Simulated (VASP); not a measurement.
# Ta3Ru (P4/mmm) in VASP: single point with PBE

Aim: the single point of Ta3Ru with PBE.

Everything below comes from runs of VASP 6.6.1. Logs are shortened: lines on timing, memory, paths and dates and some standing lists are left out, and cuts for length are marked.

## Step 1: The cell of the first run

Symmetry: P4/mmm, No. 123, tetragonal system. The conventional cell has a = 3.220 Å, b = 3.220 Å, c = 6.580 Å, α = 90.00°, β = 90.00°, γ = 90.00°. Within 3.7 Å of Ta (site symmetry 4mm) lie 4 Ru at 2.78 Å and 10 Ta at 2.84 to 3.39 Å. Ta (site symmetry 4/mmm) has 12 Ta at 2.84 to 3.22 Å and 2 Ru at 3.29 Å within 3.7 Å. Ru (site symmetry 4/mmm) has 10 Ta at 2.78 to 3.29 Å and 4 Ru at 3.22 Å within 3.7 Å.

## Step 2: Single point, PBE

Contents of POSCAR:

```
Ta3Ru
1.0
    3.2204033713      0.0000000000      0.0000000000
    0.0000000000      3.2204033713      0.0000000000
    0.0000000000      0.0000000000      6.5799133180
Ta Ru
3 1
Direct
    0.5000000000      0.5000000000      0.2426741592
    0.0000000000      0.0000000000      0.5000000000
    0.5000000000      0.5000000000      0.7573258408
    0.0000000000      0.0000000000      0.0000000000
```

Contents of INCAR.step1:

```
PREC = Accurate ; ENCUT = 400
EDIFF = 1E-6 ; ISMEAR = 0
SIGMA = 0.1 ; LREAL = F
LASPH = T ; NELM = 120
ALGO = Normal ; ISIF = 2
LWAVE = F ; LCHARG = T
LMAXMIX = 4 ; GGA = PE
NBANDS = 32 ; GGA_COMPAT = F
NEDOS = 2001 ; LORBIT = 11
```

Contents of KPOINTS.step1:

```
regular mesh
0
Gamma
  14 14 8
```

Contents of INCAR.step2:

```
PREC = Accurate ; ENCUT = 400
EDIFF = 1E-6 ; ISMEAR = -5
SIGMA = 0.1 ; LREAL = F
LASPH = T ; NELM = 120
ALGO = Normal ; ISIF = 2
LWAVE = F ; LCHARG = F
LMAXMIX = 4 ; GGA = PE
LORBIT = 10 ; NBANDS = 32
NEDOS = 2001 ; ICHARG = 11
GGA_COMPAT = F
```

Contents of KPOINTS.step2:

```
regular mesh
0
Gamma
  21 21 12
```

Potentials or basis: VASP PAW PBE potentials, release 64 (Ta_pv, Ru_pv).

Launch:

```
> cat potpaw_PBE.64/Ta_pv/POTCAR potpaw_PBE.64/Ru_pv/POTCAR > POTCAR
> cp INCAR.step1 INCAR
> cp KPOINTS.step1 KPOINTS
> mpirun -np 1 vasp_std > vasp.out
> cp INCAR.step2 INCAR
> cp KPOINTS.step2 KPOINTS
> mpirun -np 1 vasp_std > vasp.out
```

OUTCAR:

```text
PREC = Accurate
   ENCUT = 400
   EDIFF = 1E-6
   ISMEAR = -5
   LREAL = F
   LASPH = T
   NELM = 120
   ISIF = 2
   GGA = PE
   LORBIT = 10
   ICHARG = 11

 ion  position               nearest neighbor table
   1  0.500  0.500  0.243-   4 2.78   4 2.78   4 2.78   4 2.78   2 2.84   2 2.84   2 2.84   2 2.84
                             3 3.19   3 3.39
   2  0.000  0.000  0.500-   1 2.84   3 2.84   1 2.84   3 2.84   1 2.84   3 2.84   1 2.84   3 2.84
                             4 3.29   4 3.29
   3  0.500  0.500  0.757-   4 2.78   4 2.78   4 2.78   4 2.78   2 2.84   2 2.84   2 2.84   2 2.84
                             1 3.19   1 3.39
   4  0.000  0.000  0.000-   1 2.78   3 2.78   1 2.78   3 2.78   1 2.78   3 2.78   1 2.78   3 2.78
                             2 3.29   2 3.29

  LATTYP: Found a simple tetragonal cell.
 ALAT       =     3.2204033713
 C/A-ratio  =     2.0431953887

  Lattice vectors:

 A1 = (   3.2204033713,   0.0000000000,   0.0000000000)
 A2 = (   0.0000000000,   3.2204033713,   0.0000000000)
 A3 = (   0.0000000000,   0.0000000000,   6.5799133180)

Analysis of symmetry for initial positions (statically):
=====================================================================
 Subroutine PRICEL returns:
 Original cell was already a primitive cell.

 Routine SETGRP: Setting up the symmetry group for a
 simple tetragonal supercell.

 Subroutine GETGRP returns: Found 16 space group operations
 (whereof 16 operations were pure point group operations)
 out of a pool of 16 trial point group operations.

The static configuration has the point symmetry D_4h.

Analysis of symmetry for dynamics (positions and initial velocities):
=====================================================================
 Subroutine PRICEL returns:
 Original cell was already a primitive cell.

 Routine SETGRP: Setting up the symmetry group for a
 simple tetragonal supercell.

 Subroutine GETGRP returns: Found 16 space group operations
 (whereof 16 operations were pure point group operations)
 out of a pool of 16 trial point group operations.

The dynamic configuration has the point symmetry D_4h.

 Subroutine INISYM returns: Found 16 space group operations
 (whereof 16 operations are pure point group operations),
 and found     1 'primitive' translations

----------------------------------------------------------------------------------------

                                     Primitive cell

  volume of cell :      68.2403

  direct lattice vectors                    reciprocal lattice vectors
     3.220403371  0.000000000  0.000000000     0.310520107  0.000000000  0.000000000
     0.000000000  3.220403371  0.000000000     0.000000000  0.310520107  0.000000000
     0.000000000  0.000000000  6.579913318     0.000000000  0.000000000  0.151977686

  length of vectors
     3.220403371  3.220403371  6.579913318     0.310520107  0.310520107  0.151977686

  position of ions in fractional coordinates (direct lattice)
     0.500000000  0.500000000  0.242674159
     0.000000000  0.000000000  0.500000000
     0.500000000  0.500000000  0.757325841
     0.000000000  0.000000000  0.000000000

  ion indices of the primitive-cell ions
   primitive index   ion index
                 1           1
                 2           2
                 3           3
                 4           4

----------------------------------------------------------------------------------------

 KPOINTS: regular mesh

Automatic generation of k-mesh.
 Grid dimensions read from file:
 generate k-points for:   21   21   12

 Generating k-lattice:

  Cartesian coordinates                     Fractional coordinates (reciprocal lattice)
     0.014786672  0.000000000  0.000000000     0.047619048  0.000000000  0.000000000
     0.000000000  0.014786672  0.000000000     0.000000000  0.047619048  0.000000000
     0.000000000  0.000000000  0.012664807     0.000000000  0.000000000  0.083333333

  Length of vectors
     0.014786672  0.014786672  0.012664807

  Shift w.r.t. Gamma in fractional coordinates (k-lattice)
     0.000000000  0.000000000  0.000000000

 TETIRR: Found   7926 inequivalent tetrahedra from    31752

 Subroutine IBZKPT returns following result:
 ===========================================

 Found    462 irreducible k-points:

 Following reciprocal coordinates:
            Coordinates               Weight
  0.000000  0.000000  0.000000      1.000000
  0.047619  0.000000  0.000000      4.000000
  0.095238  0.000000  0.000000      4.000000
  0.142857  0.000000  0.000000      4.000000
  0.190476  0.000000  0.000000      4.000000
  0.238095  0.000000  0.000000      4.000000
[... 16 lines left out ...]
  0.142857  0.095238  0.000000      8.000000
  0.190476  0.095238  0.000000      8.000000
 [... further k-points ...]
   k-points           NKPTS =    462   k-points in BZ     NKDIM =    462   number of bands    NBANDS=     32
   number of dos      NEDOS =   2001   number of ions     NIONS =      4
   total plane-waves  NPLWV =  27648
   dimension x,y,z NGX =    24 NGY =   24 NGZ =   48
   dimension x,y,z NGXF=    48 NGYF=   48 NGZF=   96
   ions per type =               3   1
   NGX,Y,Z   is equivalent  to a cutoff of  12.39, 12.39, 12.13 a.u.
   NGXF,Y,Z  is equivalent  to a cutoff of  24.78, 24.78, 24.26 a.u.
 SYSTEM =  unknown system
   PREC   = accura    normal or accurate (medium, high low for compatibility)
   ISTART =      0    job   : 0-new  1-cont  2-samecut
   ICHARG =     11    charge: 1-file 2-atom 10-const
   ISPIN  =      1    spin polarized calculation?
   LNONCOLLINEAR =      F non collinear calculations
   LSORBIT =      F    spin-orbit coupling
   LASPH  =      T    aspherical Exc in radial PAW
   ENCUT  =  400.0 eV  29.40 Ry    5.42 a.u.   5.25  5.25 10.73*2*pi/ulx,y,z
   NELM   =    120;   NELMIN=  2; NELMDL=  0     # of ELM steps
   EDIFF  = 0.1E-05   stopping-criterion for ELM
   LREAL  =      F    real-space projection
   EDIFFG = 0.1E-04   stopping-criterion for IOM
   NSW    =      0    number of steps for IOM
   IBRION =     -1    ionic relax: 0-MD 1-quasi-New 2-CG
   NFREE  =      0    steps in history (QN), initial steepest desc. (CG)
   ISIF   =      2    stress and relaxation
   ISYM   =      2    0-nonsym 1-usesym 2-fastsym
   POTIM  = 0.5000    time-step for ionic-motion
   TEBEG  =    0.0;   TEEND  =   0.0 temperature during run
   PSTRESS=    0.0 pullay stress
   NELECT =      47.0000    total number of electrons
   NUPDOWN=      -1.0000    fix difference up-down
   EMIN   =  10.00;   EMAX   =-10.00  energy-range for DOS
   EFERMI =   0.00;   METHOD = LEGACY
   ISMEAR =    -5;   SIGMA  =   0.10  broadening in eV -4-tet -1-fermi 0-gaus
   EFERMI_NEDOS =   21; number of points for ismear=-14 and -15
   IALGO  =     38    algorithm
   IMIX   =      4    mixing-type and parameters
     AMIX     =   0.40;   BMIX     =  1.00
     AMIX_MAG =   1.60;   BMIX_MAG =  1.00
  volume/ion in A,a.u.               =      17.06       115.13
  Fermi-wavevector in a.u.,A,eV,Ry     =   1.445752  2.732076 28.438892  2.090200
  Thomas-Fermi vector in A             =   2.563899
   LORBIT       =     10    0 simple, 1 ext, 2 COOP (PROOUT), +10 PAW based schemes
   GGA     = PE    functional components
   LHFCALC =     F    Hartree Fock is set to
   AEXX    =    0.0000 exact exchange contribution
   IVDW    =     0    specifies the selected vdW correction
   LEPSILON=     F    determine dielectric tensor
   LRPA    =     F    only Hartree local field effects (RPA)
 non-spin polarized calculation
 Fermi weights with tetrahedron method with Bloechl corrections
  energy-cutoff  :      400.00
  volume of cell :       68.24
 maximum number of plane-waves:      1278
 NGX is ok and might be reduce to    24

 number of electron      47.0000004 magnetization

 Free energy of the ion-electron system (eV)
  ---------------------------------------------------
  ext. energy  EPLUGINS =         0.00000000
  ---------------------------------------------------
  free energy    TOTEN  =       -45.76097560 eV

  energy without entropy =      -45.76097560  energy(sigma->0) =      -45.76097560

 E-fermi :   7.2615     XC(G=0): -12.8774

 val. band max:        7.3580820330   @ k =   0.0000   0.0000   0.5000
 cond. band min:       7.1862812255   @ k =   0.3333   0.0000   0.0833
 fundamental gap:     -0.1718008075
 Fermi energy:         7.2614865342

 k-point     1 :       0.0000    0.0000    0.0000
  band No.  band energies     occupation
      1     -35.6354      2.00000
      2     -35.6143      2.00000
      3     -35.6143      2.00000
      4     -27.2485      2.00000
      5     -27.1935      2.00000
      6     -27.0804      2.00000
[... 24 lines left out ...]
     31      11.3116      0.00000
     32      11.6060      0.00000

 k-point     2 :       0.0476    0.0000    0.0000
  band No.  band energies     occupation
      1     -35.6352      2.00000
      2     -35.6163      2.00000
      3     -35.6140      2.00000
      4     -27.2548      2.00000
      5     -27.1951      2.00000
      6     -27.0805      2.00000
[... 24 lines left out ...]
     31      11.2943      0.00000
     32      11.5955      0.00000
[... 733 lines left out ...]
     31      11.0863      0.00000
     32      11.0948      0.00000

 k-point    24 :       0.1905    0.0952    0.0000
  band No.  band energies     occupation
      1     -35.6425      2.00000
      2     -35.6339      2.00000
      3     -35.6186      2.00000
      4     -27.3204      2.00000
      5     -27.2325      2.00000
      6     -27.1324      2.00000
[... 24 lines left out ...]
     31      10.9650      0.00000
     32      11.1589      0.00000

 [... further k-points ...]

------------------------ aborting loop because EDIFF is reached ----------------------------------------

  FORCE on cell =-STRESS in cart. coord.  units (eV):
  Direction    XX          YY          ZZ          XY          YZ          ZX
  --------------------------------------------------------------------------------------
  -------------------------------------------------------------------------------------
  Total       -0.0738817     -0.0738817     -0.0804760      0.0000000      0.0000000     -0.0000000
  in kB       -1.7346298     -1.7346298     -1.8894526      0.0000000      0.0000000     -0.0000000
  external PRESSURE =      -1.7862374 kB  Pullay stress =       0.0000000 kB

 VOLUME and BASIS-vectors are now :
 -----------------------------------------------------------------------------
  energy-cutoff  :      400.00
  volume of cell :       68.24
      direct lattice vectors                 reciprocal lattice vectors
     3.220403371  0.000000000  0.000000000     0.310520107  0.000000000  0.000000000
     0.000000000  3.220403371  0.000000000     0.000000000  0.310520107  0.000000000
     0.000000000  0.000000000  6.579913318     0.000000000  0.000000000  0.151977686

 POSITION                                       TOTAL-FORCE (eV/Angst)
 -----------------------------------------------------------------------------------
      1.61020      1.61020      1.59677        -0.000000      0.000000      0.008609
      0.00000      0.00000      3.28996         0.000000      0.000000      0.000000
      1.61020      1.61020      4.98314         0.000000      0.000000     -0.008609
      0.00000      0.00000      0.00000         0.000000      0.000000      0.000000
 -----------------------------------------------------------------------------------
    total drift:                                0.000000     -0.000000     -0.000000

  FREE ENERGIE OF THE ION-ELECTRON SYSTEM (eV)
  ---------------------------------------------------
  free  energy   TOTEN  =       -45.7609756032 eV

  energy  without entropy=      -45.7609756032  energy(sigma->0) =      -45.76097560

 total charge

# of ion       s       p       d       tot
------------------------------------------
    1        0.375   6.195   2.287   8.857
    2        0.378   6.191   2.412   8.981
    3        0.375   6.195   2.287   8.857
    4        0.379   6.256   6.007  12.642
--------------------------------------------------
tot          1.508  24.837  12.992  39.337
```

Run time: 15 min. Hardware: 1 thread of Oxide Virtual Turin-like, shared host; peak memory 0.62 GiB.

Results:

- Valence electrons inside the program's atomic spheres: Ta 8.86, 8.98 (each value once); Ru 12.64

Levels at points of the mesh, in eV from the Fermi level:
```tsv
k point	band 22	band 23	band 24	band 25	band 26	band 27
(0.00, 0.00, 0.00)	-1.61	0.57	0.57	0.77	0.77	1.30
(0.00, 0.00, 0.50)	0.10	0.10	0.15	1.37	1.47	1.75
```

Caveat: spin-orbit coupling is left out, which moves the levels of the heavy elements.
